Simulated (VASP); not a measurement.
A hop in Cu (fcc): Ag adatom between hollow sites of the close-packed face, in a supercell of 37 atoms. Nudged elastic band with 3 images between relaxed ends, without a climbing image, so the barrier is a lower bound. These are PBE GGA, VASP's PBE PAW potentials (set 64) (plane waves; VASP) values and carry that method's errors. Run with PREC = Normal, LREAL = Auto, ISYM = 0, 400 eV cut-off, 3×3×1 Monkhorst-Pack mesh, first-order Methfessel-Paxton smearing of 0.10 eV, potentials Cu Ag.

The cell holds a wide vacuum, so values per volume refer to the whole cell.

First end (POSCAR):

```
AgCu36
1.0
     7.703582    0.000000    0.000000
     3.851791    6.671497    0.000000
     0.000000    0.000000   20.373341
Cu Ag
36 1
Direct
     0.999933    0.999933    0.346210
     0.333613    0.999930    0.346153
     0.666564    0.999975    0.346392
     0.999930    0.333613    0.346153
     0.333432    0.333432    0.346897
     0.666356    0.333580    0.346900
     0.999975    0.666564    0.346392
     0.333580    0.666356    0.346900
     0.666683    0.666683    0.346356
     0.111187    0.111187    0.447865
     0.444684    0.110439    0.448112
     0.778099    0.110512    0.448104
     0.110439    0.444684    0.448112
     0.444441    0.444441    0.448005
     0.778169    0.444818    0.448093
     0.110512    0.778099    0.448104
     0.444818    0.778169    0.448093
     0.777736    0.777736    0.448986
     0.888797    0.222327    0.550582
     0.222297    0.222297    0.550590
     0.555775    0.221684    0.549943
     0.888896    0.555523    0.552003
     0.221684    0.555775    0.549943
     0.555858    0.555858    0.549947
     0.888842    0.888842    0.551999
     0.222327    0.888797    0.550583
     0.555523    0.888896    0.552003
     0.000230    0.000230    0.653197
     0.333022    0.000207    0.653251
     0.666201    0.000755    0.654249
     0.000207    0.333022    0.653251
     0.331075    0.331075    0.651202
     0.671204    0.330941    0.651184
     0.000755    0.666201    0.654249
     0.330941    0.671204    0.651184
     0.666217    0.666217    0.654251
     0.444445    0.444445    0.753727
```

Last end:

```
AgCu36
1.0
     7.703582    0.000000    0.000000
     3.851791    6.671497    0.000000
     0.000000    0.000000   20.373341
Cu Ag
36 1
Direct
     0.999986    0.999986    0.346306
     0.333542    0.999841    0.346381
     0.666567    0.999978    0.346247
     0.999841    0.333542    0.346381
     0.333414    0.333414    0.346374
     0.666473    0.333562    0.346839
     0.999978    0.666567    0.346247
     0.333562    0.666473    0.346839
     0.666618    0.666618    0.346807
     0.111269    0.111269    0.448186
     0.444235    0.111226    0.448194
     0.777868    0.110735    0.448392
     0.111226    0.444235    0.448194
     0.444190    0.444190    0.447905
     0.778198    0.444299    0.447881
     0.110735    0.777868    0.448392
     0.444299    0.778198    0.447881
     0.777951    0.777951    0.448380
     0.888965    0.222683    0.550725
     0.222283    0.222283    0.552123
     0.554943    0.222700    0.550748
     0.888970    0.554993    0.550717
     0.222700    0.554943    0.550748
     0.555572    0.555572    0.549262
     0.888802    0.888802    0.551596
     0.222683    0.888965    0.550725
     0.554993    0.888970    0.550717
     0.000111    0.000111    0.653062
     0.333677   -0.000504    0.654166
     0.666263    0.000145    0.653116
    -0.000504    0.333677    0.654166
     0.333667    0.333667    0.654197
     0.668729    0.329447    0.651299
     0.000145    0.666263    0.653116
     0.329447    0.668729    0.651299
     0.668597    0.668597    0.651294
     0.555562    0.555561    0.754266
```

**Question.** Predict the energy profile and the barrier.

**Answer.** 
```
image  path length (Å)  E − E(first end) (eV)
-----  ---------------  ---------------------
0                 0.00                  0.000
1                 0.38                  0.017
2                 0.76                  0.038
3                 1.14                  0.021
4                 1.52                  0.005
```
The highest image is number 2 (counting the first end as 0), 0.76 Å along the path. The barrier is 0.04 eV forward and 0.03 eV back; the ends differ by 0.01 eV.

The cell is a thin slab with vacuum, built from Cu (fcc): Ag adatom between hollow sites of the close-packed face.
